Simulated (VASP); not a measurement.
A cell of HfO$_{2}$ (fluorite) near equilibrium:

```xyz
3
Lattice="0.0000 2.5362 2.5362 2.5362 0.0000 2.5362 2.5362 2.5362 0.0000" Properties=species:S:1:pos:R:3 pbc="T T T"
Hf     0.0000     0.0000     0.0000
O      1.2681     1.2681     1.2681
O      3.8043     3.8043     3.8043
```

The numbers are results of PBE GGA, VASP's PBE PAW potentials (set 64) (plane waves; VASP), not measurements.

Unless said otherwise, spin-orbit coupling is left out, though it shifts the bands of the heavy elements here.

```
run               ΔE (meV/atom)    σxx    σyy    σzz  largest shear component, with its sign (GPa)  largest force (eV/Å)  gap (eV)
----------------  -------------  -----  -----  -----  --------------------------------------------  --------------------  --------
as it is                    0.0  -0.25  -0.25  -0.25                                          0.00                 0.000      3.80
after one change            4.9   6.65   6.65   1.82                                          0.00                 0.000      3.81
```
Stress is in GPa, positive when the cell is compressed; gaps are those on the k-mesh, and 0.00 means metallic.

### Question
Which change was made?
A) biaxial strain of -1.0 % in the xy plane
B) isotropic strain of -4.0 %
C) biaxial strain of -1.5 % in the xz plane
D) isotropic strain of -0.5 %

### Answer
A, biaxial strain of -1.0 % in the xy plane

The compound is HfO2 in the fluorite structure, the high-temperature cubic form, which is unstable at 0 K; the monoclinic form is the stable one.
